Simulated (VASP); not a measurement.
# Co3W (P6/mmm) in VASP: single point with PBE

Aim: the single point of Co3W with PBE.

All numbers are computed with VASP 6.6.1; they aren't measurements. Logs are shortened: lines on timing, memory, paths and dates and some standing lists are left out, and cuts for length are marked.

## 1. The cell of the first run

The structure is hexagonal, space group P6/mmm (No. 191). The conventional cell has a = 4.726 Å, b = 4.726 Å, c = 2.550 Å, α = 90.00°, β = 90.00°, γ = 120.00°. Co (site symmetry mmm) has 6 Co at 2.36 to 2.55 Å and 4 W at 2.68 Å within 3.1 Å. Within 3.4 Å of W (site symmetry 6/mmm) lie 2 W at 2.55 Å and 12 Co at 2.68 Å.

The cell was generated, and may not be a known phase.

## 2. Single point, PBE, collinear spin, ferromagnetic start

INCAR reads:

```
SYSTEM = Co3W
PREC = Accurate
ENCUT = 600
EDIFF = 1E-6
ISMEAR = 0
SIGMA = 0.1
LREAL = .False.
LASPH = .True.
NELM = 200
ALGO = Normal
ISIF = 2
LWAVE = .False.
LCHARG = .True.
ISPIN = 2
MAGMOM = 3 3 3 0
LORBIT = 11
LMAXMIX = 4
GGA = PE
LELF = .True.
LVHAR = .True.
NBANDS = 32
GGA_COMPAT = .False.
```

KPOINTS reads:

```
Automatic mesh
0
Gamma
  6 6 6
  0 0 0
```

POSCAR reads:

```
Co3W
1.0
    4.7258235544     -0.0000000032      0.0000000000
   -2.3629117744      4.0926832535      0.0000000000
    0.0000000000      0.0000000000      2.5498973769
Co W
3 1
Direct
    0.1666591559      0.8333408441      0.7432648151
    0.1666591559      0.3333183118      0.7432648151
    0.6666816882      0.8333408441      0.7432648151
    0.6666666667      0.3333333333      0.2432625246
```

Potentials or basis: VASP PAW PBE potentials, release 64 (Co, W_sv).

Launch:

```bash
$ cat potpaw_PBE.64/Co/POTCAR potpaw_PBE.64/W_sv/POTCAR > POTCAR
$ mpirun -np 1 vasp_std > vasp.out
```

OUTCAR:

```text
SYSTEM = Co3W
   PREC = Accurate
   ENCUT = 600
   EDIFF = 1E-6
   ISMEAR = 0
   LREAL = .False.
   LASPH = .True.
   NELM = 200
   ISIF = 2
   ISPIN = 2
   LORBIT = 11
   GGA = PE

 ion  position               nearest neighbor table
   1  0.167  0.833  0.743-   2 2.36   3 2.36   2 2.36   3 2.36   4 2.68   4 2.68   4 2.68   4 2.68

   2  0.167  0.333  0.743-   1 2.36   3 2.36   1 2.36   3 2.36   4 2.68   4 2.68   4 2.68   4 2.68

   3  0.667  0.833  0.743-   1 2.36   2 2.36   1 2.36   2 2.36   4 2.68   4 2.68   4 2.68   4 2.68

   4  0.667  0.333  0.243-   3 2.68   2 2.68   1 2.68   1 2.68   3 2.68   2 2.68   3 2.68   2 2.68
                             1 2.68   1 2.68   3 2.68   2 2.68

  LATTYP: Found a hexagonal cell.
 ALAT       =     4.7258235544
 C/A-ratio  =     0.5395667755

  Lattice vectors:

 A1 = (   4.7258235544,  -0.0000000032,   0.0000000000)
 A2 = (  -2.3629117744,   4.0926832535,   0.0000000000)
 A3 = (   0.0000000000,   0.0000000000,   2.5498973769)

Analysis of symmetry for initial positions (statically):
=====================================================================
 Subroutine PRICEL returns:
 Original cell was already a primitive cell.

 Routine SETGRP: Setting up the symmetry group for a
 hexagonal supercell.

 Subroutine GETGRP returns: Found 12 space group operations
 (whereof  6 operations were pure point group operations)
 out of a pool of 24 trial point group operations.

The static configuration has the point symmetry C_3v.
 The point group associated with its full space group is D_3h.

Analysis of symmetry for dynamics (positions and initial velocities):
=====================================================================
 Subroutine PRICEL returns:
 Original cell was already a primitive cell.

 Routine SETGRP: Setting up the symmetry group for a
 hexagonal supercell.

 Subroutine GETGRP returns: Found 12 space group operations
 (whereof  6 operations were pure point group operations)
 out of a pool of 24 trial point group operations.

The dynamic configuration has the point symmetry C_3v.
 The point group associated with its full space group is D_3h.

Analysis of structural, dynamic, and magnetic symmetry:
=====================================================================
 Subroutine PRICEL returns:
 Original cell was already a primitive cell.

 Routine SETGRP: Setting up the symmetry group for a
 hexagonal supercell.

 Subroutine GETGRP returns: Found 12 space group operations
 (whereof  6 operations were pure point group operations)
 out of a pool of 24 trial point group operations.

The overall configuration has the point symmetry C_3v.
 The point group associated with its full space group is D_3h.

 Subroutine INISYM returns: Found 12 space group operations
 (whereof  6 operations are pure point group operations),
 and found     1 'primitive' translations

----------------------------------------------------------------------------------------

                                     Primitive cell

  volume of cell :      49.3183

  direct lattice vectors                    reciprocal lattice vectors
     4.725823554 -0.000000003  0.000000000     0.211603330  0.122169239  0.000000000
    -2.362911774  4.092683253  0.000000000     0.000000000  0.244338479  0.000000000
     0.000000000  0.000000000  2.549897377     0.000000000  0.000000000  0.392172645

  length of vectors
     4.725823554  4.725823554  2.549897377     0.244338479  0.244338479  0.392172645

  position of ions in fractional coordinates (direct lattice)
     0.166659156  0.833340844  0.743264815
     0.166659156  0.333318312  0.743264815
     0.666681688  0.833340844  0.743264815
     0.666666667  0.333333333  0.243262525

  ion indices of the primitive-cell ions
   primitive index   ion index
                 1           1
                 2           2
                 3           3
                 4           4

----------------------------------------------------------------------------------------

 KPOINTS: Automatic mesh

Automatic generation of k-mesh.
 Grid dimensions read from file:
 generate k-points for:    6    6    6

 Generating k-lattice:

  Cartesian coordinates                     Fractional coordinates (reciprocal lattice)
     0.035267222  0.020361540  0.000000000     0.166666667  0.000000000  0.000000000
     0.000000000  0.040723080  0.000000000     0.000000000  0.166666667  0.000000000
     0.000000000  0.000000000  0.065362108     0.000000000  0.000000000  0.166666667

  Length of vectors
     0.040723080  0.040723080  0.065362108

  Shift w.r.t. Gamma in fractional coordinates (k-lattice)
     0.000000000  0.000000000  0.000000000

 Subroutine IBZKPT returns following result:
 ===========================================

 Found     28 irreducible k-points:

 Following reciprocal coordinates:
            Coordinates               Weight
  0.000000  0.000000  0.000000      1.000000
  0.166667  0.000000  0.000000      6.000000
  0.333333  0.000000  0.000000      6.000000
  0.500000  0.000000  0.000000      3.000000
  0.166667  0.166667  0.000000      6.000000
  0.333333  0.166667  0.000000     12.000000
[... 16 lines left out ...]
  0.166667  0.000000  0.500000      6.000000
  0.333333  0.000000  0.500000      6.000000
 [... further k-points ...]
   k-points           NKPTS =     28   k-points in BZ     NKDIM =     28   number of bands    NBANDS=     32
   number of dos      NEDOS =    301   number of ions     NIONS =      4
   total plane-waves  NPLWV =  32000
   dimension x,y,z NGX =    40 NGY =   40 NGZ =   20
   dimension x,y,z NGXF=    80 NGYF=   80 NGZF=   40
   ions per type =               3   1
   NGX,Y,Z   is equivalent  to a cutoff of  14.07, 14.07, 13.04 a.u.
   NGXF,Y,Z  is equivalent  to a cutoff of  28.14, 28.14, 26.08 a.u.
 SYSTEM =  Co3W
   PREC   = accura    normal or accurate (medium, high low for compatibility)
   ISTART =      0    job   : 0-new  1-cont  2-samecut
   ICHARG =      2    charge: 1-file 2-atom 10-const
   ISPIN  =      2    spin polarized calculation?
   LNONCOLLINEAR =      F non collinear calculations
   LSORBIT =      F    spin-orbit coupling
   LASPH  =      T    aspherical Exc in radial PAW
   ENCUT  =  600.0 eV  44.10 Ry    6.64 a.u.   9.44  9.44  5.09*2*pi/ulx,y,z
   NELM   =    200;   NELMIN=  2; NELMDL= -5     # of ELM steps
   EDIFF  = 0.1E-05   stopping-criterion for ELM
   LREAL  =      F    real-space projection
   EDIFFG = 0.1E-04   stopping-criterion for IOM
   NSW    =      0    number of steps for IOM
   IBRION =     -1    ionic relax: 0-MD 1-quasi-New 2-CG
   NFREE  =      0    steps in history (QN), initial steepest desc. (CG)
   ISIF   =      2    stress and relaxation
   ISYM   =      2    0-nonsym 1-usesym 2-fastsym
   POTIM  = 0.5000    time-step for ionic-motion
   TEBEG  =    0.0;   TEEND  =   0.0 temperature during run
   PSTRESS=    0.0 pullay stress
   NELECT =      41.0000    total number of electrons
   NUPDOWN=      -1.0000    fix difference up-down
   EMIN   =  10.00;   EMAX   =-10.00  energy-range for DOS
   EFERMI =   0.00;   METHOD = LEGACY
   ISMEAR =     0;   SIGMA  =   0.10  broadening in eV -4-tet -1-fermi 0-gaus
   EFERMI_NEDOS =   21; number of points for ismear=-14 and -15
   IALGO  =     38    algorithm
   IMIX   =      4    mixing-type and parameters
     AMIX     =   0.40;   BMIX     =  1.00
     AMIX_MAG =   1.60;   BMIX_MAG =  1.00
  volume/ion in A,a.u.               =      12.33        83.20
  Fermi-wavevector in a.u.,A,eV,Ry     =   1.539336  2.908923 32.239744  2.369554
  Thomas-Fermi vector in A             =   2.645578
   LORBIT       =     11    0 simple, 1 ext, 2 COOP (PROOUT), +10 PAW based schemes
   GGA     = PE    functional components
   LHFCALC =     F    Hartree Fock is set to
   AEXX    =    0.0000 exact exchange contribution
   IVDW    =     0    specifies the selected vdW correction
   LEPSILON=     F    determine dielectric tensor
   LRPA    =     F    only Hartree local field effects (RPA)
 spin polarized calculation
 Gauss-broadening in eV      SIGMA  =   0.10
  energy-cutoff  :      600.00
  volume of cell :       49.32
 maximum number of plane-waves:      1668
 NGX is ok and might be reduce to    40
   NGX = 19   NGY = 19   NGZ = 11

 number of electron      40.9999998 magnetization       2.2477076

 Free energy of the ion-electron system (eV)
  ---------------------------------------------------
  ext. energy  EPLUGINS =         0.00000000
  ---------------------------------------------------
  free energy    TOTEN  =       -32.91483939 eV

  energy without entropy =      -32.87607026  energy(sigma->0) =      -32.89545483

 E-fermi :  10.1967     XC(G=0): -13.3409

 val. band max:       10.1963358873   @ k =   0.3333   0.1667   0.3333
 cond. band min:      10.1990268520   @ k =   0.5000   0.0000   0.5000
 fundamental gap:      0.0026909647
 Fermi energy:        10.1967278308

 spin component 1

 k-point     1 :       0.0000    0.0000    0.0000
  band No.  band energies     occupation
      1     -63.7340      1.00000
      2     -27.9894      1.00000
      3     -27.9894      1.00000
      4     -27.0530      1.00000
      5       1.3147      1.00000
      6       4.7889      1.00000
[... 24 lines left out ...]
     31      19.4109      0.00000
     32      24.6132      0.00000

 k-point     2 :       0.1667    0.0000    0.0000
  band No.  band energies     occupation
      1     -63.7339      1.00000
      2     -27.9919      1.00000
      3     -27.9902      1.00000
      4     -27.0531      1.00000
      5       1.6146      1.00000
      6       4.8653      1.00000
[... 24 lines left out ...]
     31      20.3812      0.00000
     32      25.1672      0.00000
[... 733 lines left out ...]
     31      21.3696      0.00000
     32      21.8704      0.00000

 k-point    24 :       0.3333    0.0000    0.5000
  band No.  band energies     occupation
      1     -63.5950      1.00000
      2     -28.6835      1.00000
      3     -27.7965      1.00000
      4     -27.7953      1.00000
      5       4.9090      1.00000
      6       5.7278      1.00000
[... 24 lines left out ...]
     31      21.7366      0.00000
     32      22.2992      0.00000

 [... further k-points ...]

 spin component 2

 k-point     1 :       0.0000    0.0000    0.0000
  band No.  band energies     occupation
      1     -63.7802      1.00000
      2     -28.0613      1.00000
      3     -28.0613      1.00000
      4     -27.0942      1.00000
      5       1.3353      1.00000
      6       4.9986      1.00000
[... 24 lines left out ...]
     31      19.6302      0.00000
     32      24.7539      0.00000

 k-point     2 :       0.1667    0.0000    0.0000
  band No.  band energies     occupation
      1     -63.7801      1.00000
      2     -28.0638      1.00000
      3     -28.0622      1.00000
      4     -27.0944      1.00000
      5       1.6338      1.00000
      6       5.0582      1.00000
[... 24 lines left out ...]
     31      20.5739      0.00000
     32      25.3204      0.00000
[... 733 lines left out ...]
     31      21.6192      0.00000
     32      22.2116      0.00000

 k-point    24 :       0.3333    0.0000    0.5000
  band No.  band energies     occupation
      1     -63.6412      1.00000
      2     -28.7254      1.00000
      3     -27.8677      1.00000
      4     -27.8665      1.00000
      5       4.9999      1.00000
      6       5.9289      1.00000
[... 24 lines left out ...]
     31      21.9363      0.00000
     32      22.4682      0.00000

 [... further k-points ...]

------------------------ aborting loop because EDIFF is reached ----------------------------------------

  FORCE on cell =-STRESS in cart. coord.  units (eV):
  Direction    XX          YY          ZZ          XY          YZ          ZX
  --------------------------------------------------------------------------------------
  -------------------------------------------------------------------------------------
  Total       -0.1864105     -0.1864105      0.0215774     -0.0000000     -0.0000000      0.0000000
  in kB       -6.0558150     -6.0558150      0.7009736     -0.0000000     -0.0000000      0.0000000
  external PRESSURE =      -3.8035521 kB  Pullay stress =       0.0000000 kB

 VOLUME and BASIS-vectors are now :
 -----------------------------------------------------------------------------
  energy-cutoff  :      600.00
  volume of cell :       49.32
      direct lattice vectors                 reciprocal lattice vectors
     4.725823554 -0.000000003  0.000000000     0.211603330  0.122169239  0.000000000
    -2.362911774  4.092683253  0.000000000     0.000000000  0.244338479  0.000000000
     0.000000000  0.000000000  2.549897377     0.000000000  0.000000000  0.392172645

 POSITION                                       TOTAL-FORCE (eV/Angst)
 -----------------------------------------------------------------------------------
     -1.18151      3.41060      1.89525         0.000715     -0.000413      0.000000
      0.00000      1.36417      1.89525         0.000000      0.000826      0.000000
      1.18151      3.41060      1.89525        -0.000715     -0.000413      0.000000
      2.36291      1.36423      0.62029         0.000000      0.000000     -0.000000
 -----------------------------------------------------------------------------------
    total drift:                               -0.000001      0.000001     -0.000449

  FREE ENERGIE OF THE ION-ELECTRON SYSTEM (eV)
  ---------------------------------------------------
  free  energy   TOTEN  =       -32.9148393879 eV

  energy  without entropy=      -32.8760702638  energy(sigma->0) =      -32.89545483

 total charge

# of ion       s       p       d       tot
------------------------------------------
    1        0.506   0.525   7.295   8.326
    2        0.506   0.525   7.295   8.326
    3        0.506   0.525   7.295   8.326
    4        2.424   6.308   3.347  12.080
--------------------------------------------------
tot          3.942   7.882  25.232  37.056

 magnetization (x)

# of ion       s       p       d       tot
------------------------------------------
    1        0.004   0.000   0.792   0.796
    2        0.004   0.000   0.792   0.796
    3        0.004   0.000   0.792   0.796
    4       -0.002  -0.019  -0.093  -0.114
--------------------------------------------------
tot          0.008  -0.018   2.283   2.273
```

Run time: 2.6 min. Hardware: 1 thread of Oxide Virtual Turin-like, shared host; peak memory 0.21 GiB.

Results:

| Quantity | Value |
| --- | --- |
| Free energy | -32.9148 eV |
| Pressure | -0.4 GPa |
| Net moment | 2.25 μB per cell |
| Site moments | Co +0.80; W -0.11 μB |
| Valence electrons inside the program's atomic spheres | Co 8.33; W 12.08 |

Stress tensor (GPa, compression positive):
```
-0.61  0.00  0.00
 0.00 -0.61  0.00
 0.00  0.00  0.07
```

Caveat: the k points lie up to 0.41 Å⁻¹ apart; spin-orbit coupling is left out, which moves the levels of the heavy elements.
